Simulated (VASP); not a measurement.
# Co4H6CO3 (Cm) in VASP: single point with PBE+U

Aim: the single point of Co4H6CO3 with PBE+U.

All numbers are computed with VASP 6.6.1; they aren't measurements. Logs are shortened: lines on timing, memory, paths and dates and some standing lists are left out, and cuts for length are marked.

### Step 1. Starting point

Symmetry: Cm, No. 8, monoclinic system. Conventional cell: a = 11.120 Å, b = 7.409 Å, c = 3.696 Å, α = 90.00°, β = 93.95°, γ = 90.00°. Around Co (site symmetry m) lie 3 O at 1.27 to 1.29 Å. Co (site symmetry m) has 2 H at 1.04 Å as nearest neighbours. Co (site symmetry 1) has 2 H at 1.04 Å as nearest neighbours. O (site symmetry m) is surrounded by 1 Co at 1.29 Å. O (site symmetry 1) is surrounded by 1 Co at 1.27 Å. Around C (site symmetry m) lie 3 Co at 1.29 to 1.34 Å. Around H (site symmetry 1) lie 1 Co at 1.04 Å. Around H (site symmetry 1) lie 1 Co at 1.04 Å.

The cell was built by a generator and needn't be a form met in nature.

### Step 2. Single point, PBE+U

INCAR

```
PREC     = Accurate       # precision mode
ENCUT    = 520            # plane-wave cutoff, eV
EDIFF    = 1E-7           # SCF threshold, eV
ISMEAR   = 0              # smearing method
SIGMA    = 0.0407         # smearing width, eV
LREAL    = F              # projectors in reciprocal space
LASPH    = T              # aspherical terms in the spheres
NELM     = 150            # most SCF steps
ALGO     = Normal         # electronic algorithm
ISIF     = 2              # what is computed and relaxed
LWAVE    = F              # write WAVECAR
LCHARG   = F              # write CHGCAR
LMAXMIX  = 4              # l up to which the mixer works
LDAU     = T              # DFT+U
LDAUTYPE = 2            
LDAUL    = 2 -1 -1 -1     # shell
LDAUU    = 5.1 0 0 0      # U, eV
LDAUJ    = 0 0 0 0      
LDAUPRINT= 1            
GGA      = PE             # functional
NBANDS   = 45             # bands
```

KPOINTS

```
regular mesh
0
Gamma
  3 3 5
```

POSCAR

```
Co4H6CO3
1.0
    4.5653653100      3.7045820800      3.1734317500
    4.5653653100     -3.7045820800      3.1734317500
    1.8954990100      0.0000000000     -3.1734317500
Co O C H
4 3 1 6
Direct
    0.5464000000      0.5464000000      0.0013000000
    0.0971000000      0.0971000000      0.2177000000
    0.4119000000      0.1053000000      0.4840000000
    0.1053000000      0.4119000000      0.4840000000
    0.6512000000      0.6512000000      0.1753000000
    0.6515000000      0.3499000000      0.9057000000
    0.3499000000      0.6515000000      0.9057000000
    0.2000000000      0.2000000000      0.4000000000
    0.2019750000      0.9415380000      0.1411090000
    0.9415380000      0.2019750000      0.1411090000
    0.4718840000      0.1833990000      0.6873640000
    0.1833990000      0.4718840000      0.6873640000
    0.4691160000      0.9526830000      0.3545990000
    0.9526830000      0.4691160000      0.3545990000
```

Potentials or basis: VASP PAW PBE potentials, release 64 (Co, O, C, H).

On the command line:

```bash
> cat potpaw_PBE.64/Co/POTCAR potpaw_PBE.64/O/POTCAR potpaw_PBE.64/C/POTCAR potpaw_PBE.64/H/POTCAR > POTCAR
> mpirun -np 1 vasp_std > vasp.out
```

OUTCAR:

```text
PREC = Accurate
   ENCUT = 520
   EDIFF = 1E-7
   ISMEAR = 0
   LREAL = F
   LASPH = T
   NELM = 150
   ISIF = 2
   GGA = PE

 ion  position               nearest neighbor table
   1  0.546  0.546  0.001-   6 1.27   7 1.27   5 1.29
   2  0.097  0.097  0.218-   9 1.04  10 1.04   8 1.29   4 2.29   3 2.29
   3  0.412  0.105  0.484-  13 1.04  11 1.04   8 1.34   4 2.27   2 2.29
   4  0.105  0.412  0.484-  14 1.04  12 1.04   8 1.34   3 2.27   2 2.29
   5  0.651  0.651  0.175-   1 1.29
   6  0.651  0.350  0.906-   1 1.27
   7  0.350  0.651  0.906-   1 1.27
   8  0.200  0.200  0.400-   2 1.29   3 1.34   4 1.34
   9  0.202  0.942  0.141-   2 1.04
  10  0.942  0.202  0.141-   2 1.04
  11  0.472  0.183  0.687-   3 1.04
  12  0.183  0.472  0.687-   4 1.04
  13  0.469  0.953  0.355-   3 1.04
  14  0.953  0.469  0.355-   4 1.04

 -----------------------------------------------------------------------------
|                                                                             |
|           W    W    AA    RRRRR   N    N  II  N    N   GGGG   !!!           |
|           W    W   A  A   R    R  NN   N  II  NN   N  G    G  !!!           |
|           W    W  A    A  R    R  N N  N  II  N N  N  G       !!!           |
|           W WW W  AAAAAA  RRRRR   N  N N  II  N  N N  G  GGG   !            |
|           WW  WW  A    A  R   R   N   NN  II  N   NN  G    G                |
|           W    W  A    A  R    R  N    N  II  N    N   GGGG   !!!           |
|                                                                             |
|     The distance between some ions is very small. Please check the          |
|     nearest-neighbor list in the OUTCAR file.                               |
|     I HOPE YOU KNOW WHAT YOU ARE DOING!                                     |
|                                                                             |
 -----------------------------------------------------------------------------

  LATTYP: Found a base centered monoclinic cell.
 ALAT       =    11.1199333605
 B/A-ratio  =     0.6662957340
 C/A-ratio  =     0.3324146502
 COS(beta)  =    -0.0689481421

  Lattice vectors:

 A1 = (   4.5653653100,   3.7045820800,   3.1734317500)
 A2 = (   4.5653653100,  -3.7045820800,   3.1734317500)
 A3 = (   1.8954990100,   0.0000000000,  -3.1734317500)

Analysis of symmetry for initial positions (statically):
=====================================================================
 Subroutine PRICEL returns:
 Original cell was already a primitive cell.

 Routine SETGRP: Setting up the symmetry group for a
 base centered monoclinic supercell.

 Subroutine GETGRP returns: Found  2 space group operations
 (whereof  2 operations were pure point group operations)
 out of a pool of  4 trial point group operations.

The static configuration has the point symmetry C_1h.

Analysis of symmetry for dynamics (positions and initial velocities):
=====================================================================
 Subroutine PRICEL returns:
 Original cell was already a primitive cell.

 Routine SETGRP: Setting up the symmetry group for a
 base centered monoclinic supercell.

 Subroutine GETGRP returns: Found  2 space group operations
 (whereof  2 operations were pure point group operations)
 out of a pool of  4 trial point group operations.

The dynamic configuration has the point symmetry C_1h.

 Subroutine INISYM returns: Found  2 space group operations
 (whereof  2 operations are pure point group operations),
 and found     1 'primitive' translations

----------------------------------------------------------------------------------------

                                     Primitive cell

  volume of cell :     151.9109

[... 74 lines left out ...]
  0.333333 -0.000000  0.200000      4.000000
[... 8 lines left out ...]
 -0.333333  0.333333  0.400000      4.000000
 -0.333333 -0.333333  0.400000      2.000000
   k-points           NKPTS =     16   k-points in BZ     NKDIM =     16   number of bands    NBANDS=     45
   number of dos      NEDOS =    301   number of ions     NIONS =     14
   total plane-waves  NPLWV =  70000
   dimension x,y,z NGX =    50 NGY =   50 NGZ =   28
   dimension x,y,z NGXF=   100 NGYF=  100 NGZF=   56
   ions per type =               4   3   1   6
   NGX,Y,Z   is equivalent  to a cutoff of  12.44, 12.44, 12.59 a.u.
   NGXF,Y,Z  is equivalent  to a cutoff of  24.88, 24.88, 25.19 a.u.
 SYSTEM =  unknown system
   PREC   = accura    normal or accurate (medium, high low for compatibility)
   ISTART =      0    job   : 0-new  1-cont  2-samecut
   ICHARG =      2    charge: 1-file 2-atom 10-const
   ISPIN  =      1    spin polarized calculation?
   LNONCOLLINEAR =      F non collinear calculations
   LSORBIT =      F    spin-orbit coupling
   LASPH  =      T    aspherical Exc in radial PAW
   ENCUT  =  520.0 eV  38.22 Ry    6.18 a.u.  12.42 12.42  6.87*2*pi/ulx,y,z
   NELM   =    150;   NELMIN=  2; NELMDL= -5     # of ELM steps
   EDIFF  = 0.1E-06   stopping-criterion for ELM
   LREAL  =      F    real-space projection
   EDIFFG = 0.1E-05   stopping-criterion for IOM
   NSW    =      0    number of steps for IOM
   IBRION =     -1    ionic relax: 0-MD 1-quasi-New 2-CG
   NFREE  =      0    steps in history (QN), initial steepest desc. (CG)
   ISIF   =      2    stress and relaxation
   ISYM   =      2    0-nonsym 1-usesym 2-fastsym
   POTIM  = 0.5000    time-step for ionic-motion
   TEBEG  =    0.0;   TEEND  =   0.0 temperature during run
   PSTRESS=    0.0 pullay stress
   NELECT =      64.0000    total number of electrons
   NUPDOWN=      -1.0000    fix difference up-down
   EMIN   =  10.00;   EMAX   =-10.00  energy-range for DOS
   EFERMI =   0.00;   METHOD = LEGACY
   ISMEAR =     0;   SIGMA  =   0.04  broadening in eV -4-tet -1-fermi 0-gaus
   EFERMI_NEDOS =   21; number of points for ismear=-14 and -15
   IALGO  =     38    algorithm
   IMIX   =      4    mixing-type and parameters
     AMIX     =   0.40;   BMIX     =  1.00
     AMIX_MAG =   1.60;   BMIX_MAG =  1.00
  volume/ion in A,a.u.               =      10.85        73.22
  Fermi-wavevector in a.u.,A,eV,Ry     =   1.227265  2.319195 20.492828  1.506180
  Thomas-Fermi vector in A             =   2.362235
   LORBIT       =      0    0 simple, 1 ext, 2 COOP (PROOUT), +10 PAW based schemes
 LDA+U is selected, type is set to LDAUTYPE =  2
   angular momentum for each species LDAUL =     2   -1   -1   -1
   U (eV)           for each species LDAUU =   5.1  0.0  0.0  0.0
   J (eV)           for each species LDAUJ =   0.0  0.0  0.0  0.0
   GGA     = PE    functional components
   LHFCALC =     F    Hartree Fock is set to
   AEXX    =    0.0000 exact exchange contribution
   IVDW    =     0    specifies the selected vdW correction
   LEPSILON=     F    determine dielectric tensor
   LRPA    =     F    only Hartree local field effects (RPA)
 non-spin polarized calculation
 Gauss-broadening in eV      SIGMA  =   0.04
  energy-cutoff  :      520.00
  volume of cell :      151.91
 maximum number of plane-waves:      4107
 NGX is ok and might be reduce to    50
   NGX = 25   NGY = 25   NGZ = 13

atom =   1  type =  1  l = 2

 onsite density matrix

spin component  1
[... 116 lines left out ...]
  o =  0.8587  v = -0.2703 -0.5166  0.4603  0.6584 -0.1213  0.0000  0.0000  0.0000  0.0000  0.0000      0.0000  0.0000  0.0000  0.0000  0.0000  0.0000  0.0000  0.0000  0.0000  0.0000
  o =  0.8587  v =  0.0000  0.0000  0.0000  0.0000  0.0000 -0.2703 -0.5166  0.4603  0.6584 -0.1213      0.0000  0.0000  0.0000  0.0000  0.0000  0.0000  0.0000  0.0000  0.0000  0.0000
  o =  0.8875  v = -0.4820 -0.0911  0.0959 -0.1803  0.8471  0.0000  0.0000  0.0000  0.0000  0.0000      0.0000  0.0000  0.0000  0.0000  0.0000  0.0000  0.0000  0.0000  0.0000  0.0000
  o =  0.8875  v =  0.0000  0.0000  0.0000  0.0000  0.0000 -0.4820 -0.0911  0.0959 -0.1803  0.8471      0.0000  0.0000  0.0000  0.0000  0.0000  0.0000  0.0000  0.0000  0.0000  0.0000
  o =  0.9050  v =  0.0000  0.0000  0.0000  0.0000  0.0000  0.4902 -0.7320 -0.4072 -0.0449  0.2368      0.0000  0.0000  0.0000  0.0000  0.0000  0.0000  0.0000  0.0000  0.0000  0.0000
  o =  0.9050  v =  0.4902 -0.7320 -0.4072 -0.0449  0.2368  0.0000  0.0000  0.0000  0.0000  0.0000      0.0000  0.0000  0.0000  0.0000  0.0000  0.0000  0.0000  0.0000  0.0000  0.0000
  o =  0.9492  v =  0.0000  0.0000  0.0000  0.0000  0.0000  0.2046  0.4108 -0.3650  0.7273  0.3567      0.0000  0.0000  0.0000  0.0000  0.0000  0.0000  0.0000  0.0000  0.0000  0.0000
  o =  0.9492  v =  0.2046  0.4108 -0.3650  0.7273  0.3567  0.0000  0.0000  0.0000  0.0000  0.0000      0.0000  0.0000  0.0000  0.0000  0.0000  0.0000  0.0000  0.0000  0.0000  0.0000
  o =  0.9842  v = -0.6422 -0.1420 -0.6928  0.0557 -0.2904  0.0000  0.0000  0.0000  0.0000  0.0000      0.0000  0.0000  0.0000  0.0000  0.0000  0.0000  0.0000  0.0000  0.0000  0.0000
  o =  0.9842  v =  0.0000  0.0000  0.0000  0.0000  0.0000 -0.6422 -0.1420 -0.6928  0.0557 -0.2904      0.0000  0.0000  0.0000  0.0000  0.0000  0.0000  0.0000  0.0000  0.0000  0.0000

 number of electron      63.9999990 magnetization

 Free energy of the ion-electron system (eV)
  ---------------------------------------------------
  ext. energy  EPLUGINS =         0.00000000
  ---------------------------------------------------
  free energy    TOTEN  =        -5.64299326 eV

  energy without entropy =       -5.63909808  energy(sigma->0) =       -5.64104567

 E-fermi :   2.0383     XC(G=0):  -8.4834

 val. band max:        2.0365053480   @ k =  -0.3333   0.3333   0.0000
 cond. band min:       2.0631799516   @ k =   0.0000   0.0000   0.0000
 fundamental gap:      0.0266746037
 Fermi energy:         2.0383396840

 k-point     1 :       0.0000    0.0000    0.0000
  band No.  band energies     occupation
      1     -20.1760      2.00000
      2     -19.0130      2.00000
      3     -18.5167      2.00000
      4     -10.7465      2.00000
      5      -9.2603      2.00000
      6      -9.1276      2.00000
[... 741 lines left out ...]
     43       8.6868      0.00000
     44       8.9959      0.00000
 [bands above 44 left out]

------------------------ aborting loop because EDIFF is reached ----------------------------------------

  FORCE on cell =-STRESS in cart. coord.  units (eV):
  Direction    XX          YY          ZZ          XY          YZ          ZX
  --------------------------------------------------------------------------------------
  -------------------------------------------------------------------------------------
  Total      178.8905713    174.7698430      2.6125702      0.0000000      0.0000000     -3.5488150
  in kB     1886.7268624   1843.2662781     27.5543108      0.0000000      0.0000000    -37.4287172
  external PRESSURE =    1252.5158171 kB  Pullay stress =       0.0000000 kB

 VOLUME and BASIS-vectors are now :
 -----------------------------------------------------------------------------
  energy-cutoff  :      520.00
  volume of cell :      151.91
      direct lattice vectors                 reciprocal lattice vectors
     4.565365310  3.704582080  3.173431750     0.077389026  0.134967991  0.046224666
     4.565365310 -3.704582080  3.173431750     0.077389026 -0.134967991  0.046224666
     1.895499010  0.000000000 -3.173431750     0.154778053  0.000000000 -0.222666945

 POSITION                                       TOTAL-FORCE (eV/Angst)
 -----------------------------------------------------------------------------------
      4.99150      0.00000      3.46380        -0.197088     -0.000000     -4.150045
      1.29924      0.00000     -0.07458       -15.402952     -0.000000     -5.789094
      3.27863      1.13582      0.10536         5.127152      7.213303      4.482050
      3.27863     -1.13582      0.10536         5.127152     -7.213303      4.482050
      6.27821      0.00000      3.57677        33.574580     -0.000000      3.602667
      6.28851      1.11730      0.30370       -16.543079     31.634544      0.506789
      6.28851     -1.11730      0.30370       -16.543079    -31.634544      0.506789
      2.58435      0.00000      0.00000         6.122614     -0.000000     -2.134614
      5.48803     -2.73977      3.18106        -6.647794     18.313145      1.924820
      5.48803      2.73977      3.18106        -6.647794    -18.313145      1.924820
      4.29450      1.06872     -0.10181        18.954112     -1.799961     -4.364176
      4.29450     -1.06872     -0.10181        18.954112      1.799961     -4.364176
      7.16317     -1.79141      3.38669       -12.938969     14.481037      1.686059
      7.16317      1.79141      3.38669       -12.938969    -14.481037      1.686059
 -----------------------------------------------------------------------------------
    total drift:                                0.000889     -0.000000      0.000074

  FREE ENERGIE OF THE ION-ELECTRON SYSTEM (eV)
  ---------------------------------------------------
  free  energy   TOTEN  =        -5.6429932576 eV

  energy  without entropy=       -5.6390980768  energy(sigma->0) =       -5.64104567
```

It took 5.6 min on 1 thread of AMD EPYC 9R45 (Zen 5), shared host; peak memory 0.27 GiB.

What came out:

* Free energy: -5.6430 eV
* Pressure: 125.3 GPa
* Largest force: 35.703 eV/Å
* Band gap on the k mesh: 0.03 eV, indirect (least direct gap 0.05 eV)

Forces in eV/Å, atoms in the order of the input:
```
Co   -0.197   0.000  -4.150
Co  -15.403   0.000  -5.789
Co    5.127   7.213   4.482
Co    5.127  -7.213   4.482
O    33.575   0.000   3.603
O   -16.543  31.635   0.507
O   -16.543 -31.635   0.507
C     6.123   0.000  -2.135
H    -6.648  18.313   1.925
H    -6.648 -18.313   1.925
H    18.954  -1.800  -4.364
H    18.954   1.800  -4.364
H   -12.939  14.481   1.686
H   -12.939 -14.481   1.686
```

Stress tensor (GPa, compression positive):
```
188.67   0.00  -3.74
  0.00 184.33   0.00
 -3.74   0.00   2.76
```

Eigenvalues of the final occupation matrices:
| site | spin | trace | eigenvalues |
| --- | --- | --- | --- |
| site 1 d | 1 | 4.81 | 0.66 0.99 1.00 1.04 1.12 |
| site 1 d | 2 | 4.81 | 0.66 0.99 1.00 1.04 1.12 |
| site 2 d | 1 | 4.63 | 0.87 0.90 0.92 0.94 1.00 |
| site 2 d | 2 | 4.63 | 0.87 0.90 0.92 0.94 1.00 |
| site 3 d | 1 | 4.58 | 0.86 0.89 0.91 0.95 0.98 |
| site 3 d | 2 | 4.58 | 0.86 0.89 0.91 0.95 0.98 |
| site 4 d | 1 | 4.58 | 0.86 0.89 0.91 0.95 0.98 |
| site 4 d | 2 | 4.58 | 0.86 0.89 0.91 0.95 0.98 |

Caveat: the pressure on the cell as given is tens of GPa; an odd mesh through Γ misses points on the zone boundary, where band edges often lie; forces of over 1 eV/Å show positions far from the minimum, so gaps and moduli don't describe the material at rest. Spin polarisation is off, so any magnetic state and its effect on volume and gap are missing.
